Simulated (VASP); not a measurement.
These are LDA (Ceperley-Alder, Perdew-Zunger) + U (Dudarev), VASP's LDA PAW potentials (set 64) (plane waves; VASP 6.6.1) values and carry that method's errors.

VASP input:

KPOINTS:
```
Automatic mesh
0
Gamma
10 10 1
0 0 0
```

### INCAR
```
SIGMA = 0.136   ! width (eV)
NELM = 100   ! most electronic steps
LDAUU = 6.2 0
ISIF = 2
LREAL = .FALSE.   ! projection in real space or not
EDIFF = 1E-6   ! SCF stop (eV)
LASPH = .TRUE.   ! aspherical one-centre terms
SYSTEM = NiO
LDAUL = 2 -1
LORBIT = 11   ! lm-projected
LDAU = .TRUE.
ENCUT = 400
LDAUTYPE = 2
ALGO = Normal
LDAUJ = 0 0
LCHARG = .FALSE.
LMAXMIX = 4
ISMEAR = 1   ! Methfessel-Paxton
LWAVE = .FALSE.
PREC = Accurate
ISPIN = 2   ! spin-polarised
```

**POSCAR**
```
NiO
2.9776540
  1.0000000000   0.0000000000   0.0000000000
 -1.0000000000   1.0000000000   0.0000000000
  0.0000000000   0.0000000000   7.4822326570
Ni O
4 4
direct
  0.0000000000   0.0000000000   0.4530220000
  0.0000000000   0.5000000000   0.3590740000
  0.0000000000   0.0000000000   0.6409260000
  0.0000000000   0.5000000000   0.5469740000
  0.0000000000   0.5000000000   0.4530220000
  0.0000000000   0.0000000000   0.3590740000
  0.0000000000   0.5000000000   0.6409260000
  0.0000000000   0.0000000000   0.5469740000
```

POTCAR, in this order: Ni O (LDA.64 set). Program: vasp_std. The INCAR's line for the spin-polarised start is left out here.

The cell holds a wide vacuum, so values per volume refer to the whole cell. The Ni moments start at 2, -2, -2 and 2 μB in the POSCAR's order, so the two outer layers are opposed to the two inner ones.

Q: Estimate the energy per atom (σ→0) and the largest force.

A: 
| Property | Value |
|---|---|
| energy per atom (σ→0) | -5.595 eV/atom |
| largest force | 0.980 eV/Å |

### OSZICAR
```
...
DAV:  26    -0.447625522758E+02   -0.92402E-05   -0.44904E-07  2124   0.510E-03    0.121E-03
DAV:  27    -0.447625565140E+02   -0.42382E-05   -0.13821E-07  2082   0.416E-03    0.749E-04
DAV:  28    -0.447625618217E+02   -0.53077E-05   -0.30544E-07  2102   0.286E-03    0.495E-04
DAV:  29    -0.447625643105E+02   -0.24888E-05   -0.96889E-08  2088   0.194E-03    0.416E-04
DAV:  30    -0.447625661859E+02   -0.18754E-05   -0.88225E-08  2036   0.129E-03    0.228E-04
DAV:  31    -0.447625677656E+02   -0.15796E-05   -0.82605E-08  2108   0.124E-03    0.209E-04
DAV:  32    -0.447625681070E+02   -0.34139E-06   -0.32941E-08  2040   0.916E-04
   1 F= -.44762568E+02 E0= -.44762703E+02  d E =0.404184E-03  mag=     0.0006
```

The cell is an unrelaxed four-layer (001) slab of rocksalt NiO with vacuum.
